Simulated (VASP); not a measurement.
Level of theory: r2SCAN meta-GGA, VASP's PBE PAW potentials (set 64) (plane waves; VASP).

A VASP calculation is set up with these files.

KPOINTS:
```
kpoints
0
G
  11 11 11
0 0 0
```

POSCAR:
```
O
1.0
  2.0769980000   0.0000000000   0.0000000000
  0.0000000000   2.0769980000   0.0000000000
  0.0000000000   0.0000000000   2.0769980000
O
1
Cartesian
  0.0000000000   0.0000000000   0.0000000000
```

INCAR:
```
NSW  =  60   ! most ionic steps
SYSTEM  =  O
LASPH  =  T   ! aspherical one-centre terms
LCHARG  =  F
ISIF  =  3
ISMEAR  =  0
ENCUT  =  520   ! plane-wave cut-off (eV)
IBRION  =  2   ! conjugate gradients
METAGGA  =  R2SCAN
PREC  =  Accurate
EDIFF  =  1E-6   ! SCF stop (eV)
EDIFFG  =  -0.01   ! ionic stop
LWAVE  =  F
SIGMA  =  0.05
LREAL  =  F
LMIXTAU  =  T
NELM  =  100
ALGO  =  Normal   ! blocked Davidson
```

POTCAR, in this order: O (PBE.64 set). Program: vasp_std.

Output of the run:

### OSZICAR
```
       N       E                     dE             d eps       ncg     rms          rms(c)
DAV:   1     0.681205943060E+00    0.68121E+00   -0.34143E+03   840   0.816E+02
DAV:   2    -0.644457490785E+01   -0.71258E+01   -0.65233E+01  1001   0.877E+01
DAV:   3    -0.646970140304E+01   -0.25126E-01   -0.24676E-01   875   0.593E+00
DAV:   4    -0.646971918294E+01   -0.17780E-04   -0.17780E-04   945   0.160E-01
DAV:   5    -0.646971919616E+01   -0.13222E-07   -0.13190E-07   896   0.336E-03    0.129E+00
DAV:   6    -0.357567231675E+01    0.28940E+01   -0.11972E+00   784   0.102E+01    0.608E-01
DAV:   7    -0.374920544126E+01   -0.17353E+00   -0.11625E-01   784   0.386E+00    0.163E-01
DAV:   8    -0.375024450086E+01   -0.10391E-02   -0.16801E-02   798   0.158E+00    0.438E-02
DAV:   9    -0.375759634237E+01   -0.73518E-02   -0.43038E-03   784   0.881E-01    0.421E-02
DAV:  10    -0.375780400961E+01   -0.20767E-03   -0.16102E-04   812   0.148E-01    0.186E-02
DAV:  11    -0.375773831238E+01    0.65697E-04   -0.83224E-05   784   0.135E-01    0.337E-03
DAV:  12    -0.375776305041E+01   -0.24738E-04   -0.17918E-05   987   0.524E-02    0.188E-03
DAV:  13    -0.375776241008E+01    0.64033E-06   -0.12661E-06   798   0.135E-02
   1 F= -.37577624E+01 E0= -.37576247E+01  d E =-.375776E+01
       N       E                     dE             d eps       ncg     rms          rms(c)
DAV:   1    -0.493370475697E+01   -0.11759E+01   -0.31474E+01   784   0.650E+01    0.712E+00
DAV:   2    -0.393128452361E+01    0.10024E+01   -0.18293E+00   791   0.131E+01    0.280E+00
DAV:   3    -0.377249932587E+01    0.15879E+00   -0.51929E-01   784   0.860E+00    0.289E-01
DAV:   4    -0.383145384332E+01   -0.58955E-01   -0.60422E-02   784   0.316E+00    0.150E-01
DAV:   5    -0.385996672459E+01   -0.28513E-01   -0.96022E-03   798   0.125E+00    0.452E-02
DAV:   6    -0.385993359126E+01    0.33133E-04   -0.26155E-04   847   0.249E-01    0.211E-02
DAV:   7    -0.385992767622E+01    0.59150E-05   -0.35267E-04   784   0.232E-01    0.150E-02
DAV:   8    -0.386014188290E+01   -0.21421E-03   -0.65447E-05   784   0.101E-01    0.308E-03
DAV:   9    -0.386014400869E+01   -0.21258E-05   -0.22415E-06   896   0.197E-02    0.480E-04
DAV:  10    -0.386014405614E+01   -0.47447E-07   -0.18344E-08   392   0.198E-03
   2 F= -.38601441E+01 E0= -.38600321E+01  d E =-.102382E+00
       N       E                     dE             d eps       ncg     rms          rms(c)
DAV:   1    -0.388217956478E+01   -0.22036E-01   -0.62949E-01   784   0.883E+00    0.993E-01
DAV:   2    -0.386404448606E+01    0.18135E-01   -0.38712E-02   798   0.191E+00    0.383E-01
DAV:   3    -0.386183339163E+01    0.22111E-02   -0.10200E-02   798   0.129E+00    0.393E-02
DAV:   4    -0.386343870775E+01   -0.16053E-02   -0.15790E-03   791   0.511E-01    0.207E-02
DAV:   5    -0.386383005302E+01   -0.39135E-03   -0.16848E-04   784   0.152E-01    0.611E-03
DAV:   6    -0.386382232363E+01    0.77294E-05   -0.11902E-05   854   0.486E-02    0.381E-03
DAV:   7    -0.386383101133E+01   -0.86877E-05   -0.74455E-06   798   0.333E-02    0.137E-03
DAV:   8    -0.386383165538E+01   -0.64405E-06   -0.21944E-07   427   0.632E-03
   3 F= -.38638317E+01 E0= -.38637102E+01  d E =-.106069E+00
```

OUTCAR:
```
------------------------ aborting loop because EDIFF is reached ----------------------------------------
  FORCE on cell =-STRESS in cart. coord.  units (eV):
  Direction    XX          YY          ZZ          XY          YZ          ZX
  --------------------------------------------------------------------------------------
  Total        0.0033750      0.0033750      0.0033750      0.0000000     -0.0000000      0.0000000
  in kB        0.7078280      0.7078280      0.7078280      0.0000000     -0.0000000      0.0000000
  external PRESSURE =       0.7078280 kB  Pullay stress =       0.0000000 kB
  volume of cell :        7.64
      direct lattice vectors                 reciprocal lattice vectors
     1.969485939  0.000000000  0.000000000     0.507746707 -0.000000000 -0.000000000
     0.000000000  1.969485939 -0.000000000    -0.000000000  0.507746707  0.000000000
     0.000000000 -0.000000000  1.969485939    -0.000000000  0.000000000  0.507746707
 POSITION                                       TOTAL-FORCE (eV/Angst)
 -----------------------------------------------------------------------------------
      0.00000      0.00000      0.00000        -0.000000      0.000000      0.000000
 -----------------------------------------------------------------------------------
    total drift:                               -0.000000     -0.000000      0.000000
  FREE ENERGIE OF THE ION-ELECTRON SYSTEM (eV)
  ---------------------------------------------------
  free  energy   TOTEN  =        -3.8638316554 eV

  energy  without entropy=       -3.8635887009  energy(sigma->0) =       -3.86371018

 reached required accuracy - stopping structural energy minimisation
```
(Selected blocks of OUTCAR.)

CONTCAR:
```
O
   1.00000000000000
     1.9694859388439478    0.0000000000000000    0.0000000000000000
     0.0000000000000000    1.9694859388439478   -0.0000000000000000
     0.0000000000000000   -0.0000000000000000    1.9694859388439478
  O
     1
Direct
     0.0000000000000000    0.0000000000000000    0.0000000000000000
```

Energy and stress use the plane-wave basis of the starting cell.

The structure was generated: O was put into the simple-cubic type (Pm-3m), a hypothetical crystal, since solid oxygen is made of O₂ molecules at ordinary pressure. This run relaxes it without spin polarisation, so magnetic states weren't tried. Symmetry was kept, so distortions that lower it aren't found.
